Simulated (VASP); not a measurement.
# SrTiO3 (Tausonite): structure and properties in VASP, part 2 of 11

How well does PBE reproduce what experiment finds for SrTiO3 (Tausonite)? The cell is relaxed first, and properties follow on it. The start is a cell from a database of measured crystal structures.

VASP 6.6.1, plane waves and PAW; the level of theory is named at each step.

So far, gap on the k-mesh (eV): step 2 (full relaxation (PBE)) 1.86.

### 3. Second relaxation

Level of this step: PBE; plane waves and PAW (Sr_sv, Ti_sv, O) (VASP).

A relaxation keeps the plane waves of the cell it began with, so it is repeated from the new cell, on a basis made for it.

File INCAR:

```
SYSTEM = SrTiO3
PREC = Accurate
ENCUT = 520
EDIFF = 1E-06
NELM = 100
ISMEAR = 0
SIGMA = 0.05
LREAL = .FALSE.
ALGO = Normal
GGA = PE
NBANDS = 26
LORBIT = 11
LWAVE = .FALSE.
LCHARG = .FALSE.
KPAR = 4
IBRION = 2
NSW = 60
ISIF = 3
EDIFFG = -0.01
```

File POSCAR:

```
SrTiO3
1.0
    3.9410981966      0.0000000000      0.0000000000
    0.0000000000      3.9410981966      0.0000000000
    0.0000000000      0.0000000000      3.9410981966
Sr Ti O
1 1 3
Direct
    0.5000000000      0.5000000000      0.5000000000
    0.0000000000      0.0000000000      0.0000000000
    0.5000000000      0.0000000000      0.0000000000
    0.0000000000      0.5000000000      0.0000000000
    0.0000000000      0.0000000000      0.5000000000
```

File KPOINTS:

```
Automatic mesh
0
Gamma
7 7 7
0 0 0
```

Potentials, in the order of the species: Sr_sv, Ti_sv and O (PBE family, release 64).

Run with:

```
> mpirun -np 4 vasp_std
```

The program printed:

```text
[... set-up lines as in an earlier step ...]
 entering main loop
       N       E                     dE             d eps       ncg     rms          rms(c)
DAV:   1     0.435009073237E+03    0.43501E+03   -0.21008E+04  1040   0.166E+03
DAV:   2    -0.768472573916E+01   -0.44269E+03   -0.42877E+03  1240   0.455E+02
DAV:   3    -0.479565963519E+02   -0.40272E+02   -0.40075E+02  1198   0.141E+02
DAV:   4    -0.504658258229E+02   -0.25092E+01   -0.25057E+01  1736   0.296E+01
DAV:   5    -0.505156998685E+02   -0.49874E-01   -0.49848E-01  1382   0.343E+00    0.257E+01
DAV:   6    -0.401280924477E+02    0.10388E+02   -0.61263E+01  1534   0.685E+01    0.145E+01
DAV:   7    -0.401896342017E+02   -0.61542E-01   -0.92537E+00  1352   0.226E+01    0.104E+01
DAV:   8    -0.401441144891E+02    0.45520E-01   -0.16463E+00  1282   0.127E+01    0.292E+00
DAV:   9    -0.401135107694E+02    0.30604E-01   -0.35671E-01  1396   0.506E+00    0.107E+00
DAV:  10    -0.401135944657E+02   -0.83696E-04   -0.13968E-01  1224   0.250E+00    0.883E-01
DAV:  11    -0.401032695844E+02    0.10325E-01   -0.42016E-02  1586   0.183E+00    0.146E-01
DAV:  12    -0.401033088549E+02   -0.39270E-04   -0.17493E-03  1296   0.380E-01    0.124E-01
DAV:  13    -0.401033995344E+02   -0.90680E-04   -0.34686E-04  1650   0.244E-01    0.112E-01
DAV:  14    -0.401032256494E+02    0.17388E-03   -0.12054E-03  1464   0.225E-01    0.375E-02
DAV:  15    -0.401032306793E+02   -0.50299E-05   -0.59570E-05  1338   0.539E-02    0.286E-02
DAV:  16    -0.401032227391E+02    0.79402E-05   -0.42479E-05  1454   0.558E-02    0.155E-02
DAV:  17    -0.401032229741E+02   -0.23502E-06   -0.72239E-06  1212   0.272E-02
   1 F= -.40103223E+02 E0= -.40103223E+02  d E =-.401032E+02
 curvature:   0.00 expect dE= 0.000E+00 dE for cont linesearch  0.000E+00
 trial: gam= 0.00000 g(F)=  0.000E+00 g(S)=  0.843E-05 ort = 0.000E+00 (trialstep = 0.100E+01)
 search vector abs. value=  0.843E-05
 reached required accuracy - stopping structural energy minimisation
```

Run time: 5.8 s. Hardware: 4 MPI ranks of Intel Xeon 6975P-C (Granite Rapids), shared host; peak memory 0.7 GiB; 21 s of CPU time.

Parts of OUTCAR (step 3):

```text
  LATTYP: Found a simple cubic cell.
 ALAT       =     3.9410981966

The static configuration has the point symmetry O_h .

 Found     20 irreducible k-points:

   ENCUT  =  520.0 eV  38.22 Ry    6.18 a.u.   7.33  7.33  7.33*2*pi/ulx,y,z

   NELECT =      40.0000    total number of electrons

 E-fermi :   4.1524

 k-point     1 :       0.0000    0.0000    0.0000
  band No.  band energies     occupation
    ...
     16       2.8185      2.00000
     17       2.8185      2.00000
     18       3.5719      2.00000
     19       3.5719      2.00000
     20       3.5719      2.00000
     21       5.7446      0.00000
     22       5.7446      0.00000
     23       5.7446      0.00000
     24       8.0581      0.00000
     25       8.0581      0.00000
    ...

 k-point     2 :       0.1429    0.0000    0.0000
  band No.  band energies     occupation
    ...
     16       2.5670      2.00000
     17       2.6505      2.00000
     18       2.9983      2.00000
     19       3.4560      2.00000
     20       3.4560      2.00000
     21       5.7731      0.00000
     22       6.1680      0.00000
     23       6.1680      0.00000
     24       8.0608      0.00000
     25       8.6223      0.00000
    ...

  Total       -0.0170647     -0.0170647     -0.0170647      0.0000000     -0.0000000     -0.0000000
  in kB       -0.4466394     -0.4466394     -0.4466394      0.0000000     -0.0000000     -0.0000000
  external PRESSURE =      -0.4466394 kB  Pullay stress =       0.0000000 kB

  energy-cutoff  :      520.00
  volume of cell :       61.21
      direct lattice vectors                 reciprocal lattice vectors
     3.941098197  0.000000000  0.000000000     0.253736383  0.000000000  0.000000000
     0.000000000  3.941098197  0.000000000     0.000000000  0.253736383  0.000000000
     0.000000000  0.000000000  3.941098197     0.000000000  0.000000000  0.253736383

 POSITION                                       TOTAL-FORCE (eV/Angst)
 -----------------------------------------------------------------------------------
      1.97055      1.97055      1.97055         0.000000      0.000000      0.000000
      0.00000      0.00000      0.00000         0.000000      0.000000      0.000000
      1.97055      0.00000      0.00000         0.000000      0.000000      0.000000
      0.00000      1.97055      0.00000         0.000000      0.000000      0.000000
      0.00000      0.00000      1.97055         0.000000      0.000000      0.000000
 -----------------------------------------------------------------------------------
    total drift:                                0.000000     -0.000000      0.000000

  FREE ENERGIE OF THE ION-ELECTRON SYSTEM (eV)
  ---------------------------------------------------
  free  energy   TOTEN  =       -40.1032229741 eV

  energy  without entropy=      -40.1032229741  energy(sigma->0) =      -40.10322297

 total charge
# of ion       s       p       d       tot
------------------------------------------
    1        1.997   5.791   0.191   7.979
    2        2.223   6.300   1.729  10.252
    3        1.563   3.479   0.000   5.042
    4        1.563   3.479   0.000   5.042
    5        1.563   3.479   0.000   5.042
--------------------------------------------------
tot          8.910  22.529   1.920  33.359

[... 5 parts as in an earlier step ...]

[... 6 further parts left out ...]
```

CONTCAR:

```
SrTiO3
   1.00000000000000
     3.9410981966000000    0.0000000000000000    0.0000000000000000
     0.0000000000000000    3.9410981966000000    0.0000000000000000
     0.0000000000000000    0.0000000000000000    3.9410981966000000
  Sr              Ti              O
     1     1     3
Direct
     0.5000000000000000    0.5000000000000000    0.5000000000000000
     0.0000000000000000    0.0000000000000000    0.0000000000000000
     0.5000000000000000    0.0000000000000000    0.0000000000000000
     0.0000000000000000    0.5000000000000000    0.0000000000000000
     0.0000000000000000    0.0000000000000000    0.5000000000000000
```

Little changed from the start: no atom moved by 0.005 Å and no cell edge by 0.1 %.

This step gave:

| Item | Value |
| --- | --- |
| Fermi energy | 4.152 eV |
| pressure | -0.04466 GPa |
| SCF cycles over all ionic steps | 17 |

It ends with forces that vanish by symmetry and a pressure of -0.04 GPa. The volume moved by under 0.01 %: the run met its threshold at the first step.

### 4. Density, ELF and potential (PBE)

The relaxed cell gets a fresh self-consistent run, on a basis set for its own volume, to fix the density and to check the remaining stress.

INCAR, as its differences from that of step 3:

```diff
@@ -13,7 +13,5 @@
 LWAVE = .FALSE.
-LCHARG = .FALSE.
-KPAR = 4
-IBRION = 2
-NSW = 60
-ISIF = 3
-EDIFFG = -0.01
+LCHARG = .TRUE.
+ISIF = 2
+LELF = .TRUE.
+LVHAR = .TRUE.
```

POSCAR is that of step 3.

KPOINTS is that of step 3.

Run with:

```
> mpirun -np 4 vasp_std
```

The program printed:

```text
[banner, memory and clock lines left out]
running    4 mpi-ranks, on    1 nodes
 distrk:  each k-point on    4 cores,    1 groups
 distr:  one band on    1 cores,    4 groups

 POSCAR found type information on POSCAR SrTiO
 POSCAR found :  3 types and       5 ions
 LDA part: xc-table for (Slater+PW92), standard interpolation
|                                                                             |
|           W    W    AA    RRRRR   N    N  II  N    N   GGGG   !!!           |
|           W    W   A  A   R    R  NN   N  II  NN   N  G    G  !!!           |
|           W    W  A    A  R    R  N N  N  II  N N  N  G       !!!           |
|           W WW W  AAAAAA  RRRRR   N  N N  II  N  N N  G  GGG   !            |
|           WW  WW  A    A  R   R   N   NN  II  N   NN  G    G                |
|           W    W  A    A  R    R  N    N  II  N    N   GGGG   !!!           |
|                                                                             |
|     The number of bands has been changed from the values supplied in        |
|     The orbitals not found in the WAVECAR file will be initialized with     |
|     random numbers, which is usually adequate. For correlated               |
|     calculations, however, you should redo the groundstate calculation.     |
|     I found NBANDS = 26. Now, NBANDS = 28.                                  |
|                                                                             |

 POSCAR, INCAR and KPOINTS ok, starting setup
 FFT: planning ... GRIDC
 FFT: planning ... GRID_SOFT
 FFT: planning ... GRID
 WAVECAR not read
 entering main loop
       N       E                     dE             d eps       ncg     rms          rms(c)
DAV:   1     0.424434158974E+03    0.42443E+03   -0.20688E+04  1120   0.155E+03
DAV:   2    -0.936684173106E+01   -0.43380E+03   -0.41432E+03  1288   0.433E+02
DAV:   3    -0.482113441944E+02   -0.38845E+02   -0.38540E+02  1300   0.133E+02
DAV:   4    -0.504708633972E+02   -0.22595E+01   -0.22534E+01  1876   0.267E+01
DAV:   5    -0.505153911614E+02   -0.44528E-01   -0.44517E-01  1500   0.321E+00    0.257E+01
DAV:   6    -0.402097028998E+02    0.10306E+02   -0.53816E+01  1616   0.637E+01    0.141E+01
DAV:   7    -0.402070779880E+02    0.26249E-02   -0.84696E+00  1512   0.216E+01    0.104E+01
DAV:   8    -0.401476059958E+02    0.59472E-01   -0.13379E+00  1332   0.119E+01    0.321E+00
DAV:   9    -0.401200106239E+02    0.27595E-01   -0.29749E-01  1464   0.438E+00    0.134E+00
DAV:  10    -0.401067826066E+02    0.13228E-01   -0.94427E-02  1444   0.242E+00    0.614E-01
DAV:  11    -0.401033392443E+02    0.34434E-02   -0.16801E-02  1776   0.120E+00    0.177E-01
DAV:  12    -0.401032814418E+02    0.57803E-04   -0.12311E-03  1372   0.379E-01    0.158E-01
DAV:  13    -0.401032474666E+02    0.33975E-04   -0.20037E-04  1696   0.115E-01    0.641E-02
DAV:  14    -0.401032248260E+02    0.22641E-04   -0.37908E-04  1276   0.137E-01    0.315E-02
DAV:  15    -0.401032232201E+02    0.16059E-05   -0.68315E-05  1412   0.606E-02    0.162E-02
DAV:  16    -0.401032228217E+02    0.39838E-06   -0.39719E-06  1212   0.160E-02
   1 F= -.40103223E+02 E0= -.40103223E+02  d E =-.608124E-24
```

The job ended after 5.8 s (4 MPI ranks; peak memory 0.49 GiB; 20 s of CPU time).

Parts of OUTCAR (step 4):

```text
The static configuration has the point symmetry O_h .

 Found     20 irreducible k-points:

   k-points           NKPTS =     20   k-points in BZ     NKDIM =     20   number of bands    NBANDS=     28

   NELECT =      40.0000    total number of electrons

 E-fermi :   4.2279

 k-point     1 :       0.0000    0.0000    0.0000
  band No.  band energies     occupation
    ...
     16       2.8178      2.00000
     17       2.8178      2.00000
     18       3.5711      2.00000
     19       3.5711      2.00000
     20       3.5711      2.00000
     21       5.7430      0.00000
     22       5.7430      0.00000
     23       5.7430      0.00000
     24       8.0560      0.00000
     25       8.0560      0.00000
    ...

 k-point     2 :       0.1429    0.0000    0.0000
  band No.  band energies     occupation
    ...
     16       2.5663      2.00000
     17       2.6499      2.00000
     18       2.9975      2.00000
     19       3.4552      2.00000
     20       3.4552      2.00000
     21       5.7715      0.00000
     22       6.1664      0.00000
     23       6.1664      0.00000
     24       8.0587      0.00000
     25       8.6203      0.00000
    ...

  Total        0.0150274      0.0150274      0.0150274      0.0000000     -0.0000000      0.0000000
  in kB        0.3933165      0.3933165      0.3933165      0.0000000     -0.0000000      0.0000000
  external PRESSURE =       0.3933165 kB  Pullay stress =       0.0000000 kB

  FREE ENERGIE OF THE ION-ELECTRON SYSTEM (eV)
  ---------------------------------------------------
  free  energy   TOTEN  =       -40.1032228217 eV

  energy  without entropy=      -40.1032228217  energy(sigma->0) =      -40.10322282

 total charge
# of ion       s       p       d       tot
------------------------------------------
    1        1.997   5.791   0.191   7.979
    2        2.223   6.300   1.729  10.252
    3        1.563   3.479   0.000   5.043
    4        1.563   3.479   0.000   5.043
    5        1.563   3.479   0.000   5.043
--------------------------------------------------
tot          8.910  22.529   1.920  33.359

[... 8 parts as in an earlier step ...]

[... 5 further parts left out ...]
```

This step gave:

* SCF cycles: 16
* bands: 28
* Fermi energy: 4.228 eV
* pressure: 0.03933 GPa
* gap on the k-mesh: 1.863 eV
* least direct gap on the k-mesh: 2.172 eV

Valence electrons inside each PAW sphere by angular momentum. Sphere charges, by row:

```csv
atom,s (e),p (e),d (e),tot (e)
Sr1,1.997,5.791,0.191,7.979
Ti2,2.223,6.3,1.729,10.25
O3,1.563,3.479,0,5.043
O4,1.563,3.479,0,5.043
O5,1.563,3.479,0,5.043
```

ELF in the ac plane at fractional y = 0.000, with atoms of Ti and O within 0.2 Å of it. It is the smooth field of the valence electrons, not physical close to the nuclei.

Values, 14 rows by 14 columns, each cell a mean:
```
0.93 0.83 0.43 0.21 0.54 0.81 0.71 0.59 0.74 0.78 0.40 0.23 0.57 0.87
0.67 0.52 0.24 0.14 0.45 0.79 0.82 0.80 0.82 0.72 0.32 0.14 0.33 0.57
0.27 0.21 0.11 0.09 0.26 0.58 0.72 0.75 0.70 0.48 0.18 0.08 0.14 0.23
0.42 0.39 0.28 0.15 0.11 0.25 0.41 0.47 0.38 0.19 0.10 0.18 0.32 0.40
0.78 0.77 0.66 0.39 0.13 0.08 0.11 0.14 0.10 0.08 0.19 0.48 0.72 0.78
0.66 0.77 0.80 0.63 0.28 0.06 0.03 0.03 0.03 0.10 0.38 0.70 0.82 0.74
0.40 0.67 0.81 0.70 0.37 0.08 0.02 0.02 0.03 0.14 0.47 0.75 0.80 0.59
0.60 0.75 0.81 0.65 0.31 0.06 0.03 0.02 0.03 0.11 0.41 0.72 0.82 0.71
0.80 0.82 0.74 0.48 0.17 0.06 0.06 0.08 0.06 0.08 0.25 0.58 0.79 0.81
0.56 0.52 0.40 0.20 0.10 0.17 0.31 0.37 0.28 0.13 0.11 0.26 0.45 0.54
0.23 0.19 0.12 0.08 0.20 0.48 0.65 0.70 0.63 0.39 0.15 0.09 0.14 0.21
0.51 0.39 0.18 0.12 0.40 0.74 0.81 0.81 0.80 0.66 0.28 0.11 0.24 0.43
0.90 0.78 0.39 0.19 0.52 0.82 0.75 0.67 0.77 0.77 0.39 0.21 0.52 0.83
0.98 0.90 0.51 0.23 0.56 0.80 0.60 0.40 0.66 0.78 0.42 0.27 0.67 0.93
```
Columns run along a (3.9 Å), rows up along c (3.9 Å). Atoms in or near the plane, at fractional coordinates: Ti at (0.00, 0.00), O at (0.50, 0.00), O at (0.00, 0.50).

Electrostatic potential energy in the ac plane at fractional y = 0.000, with atoms of Ti and O within 0.2 Å of it. With pseudopotentials it is smooth inside the atoms' cores, unlike the true potential.

Ten even steps from '0' (-60 eV) to '9' (4 eV), each cell a mean:
```
00378521278510
12589864699741
56899999999875
88999999999998
67999999999997
13899999999962
21699999999941
12799999999962
46999999999985
88999999999998
67899999999987
23689976899853
00378621378620
00268412168510
```
Columns run along a (3.9 Å; values clipped at the 3rd and 97th percentile), rows up along c (3.9 Å). Atoms in or near the plane, at fractional coordinates: Ti at (0.00, 0.00), O at (0.50, 0.00), O at (0.00, 0.50).

Valence density in the ac plane at fractional y = 0.000, with atoms of Ti and O within 0.2 Å of it. It is the smooth field of the valence electrons, not physical close to the nuclei.

Ten even steps from '0' (0 e/Å³) to '9' (14 e/Å³), each cell a mean:
```
75100134310026
32000012100012
00000000000000
00000000000000
11000000000001
32000000000013
53100000000024
43100000000013
21000000000001
00000000000000
00000000000000
21000011000001
64100133210025
96200245310037
```
Columns run along a (3.9 Å), rows up along c (3.9 Å). Atoms in or near the plane, at fractional coordinates: Ti at (0.00, 0.00), O at (0.50, 0.00), O at (0.00, 0.50).

In this run the pressure is 0.04 GPa, small enough to go on.

[end of part 2 of 11]

[Lines on the potential files, build, host, timing and source positions are cut from VASP's logs without a mark.]

[Logs are printed without paths, hosts, clocks, repeated set-up lines and the standing remarks that a program may print on its own settings, such as how far it seeks lower states.]

[Hosts, paths, dates, database ids (printed as entryN), source tags and the programs' standing remarks are cut or masked in the printed files.]

[A measured line is paired with the nearest computed mode of its activity, which favours agreement.]

[In band tables of VASP the shares of atoms and orbitals are scaled to a sum of 1 inside the atoms' spheres.]
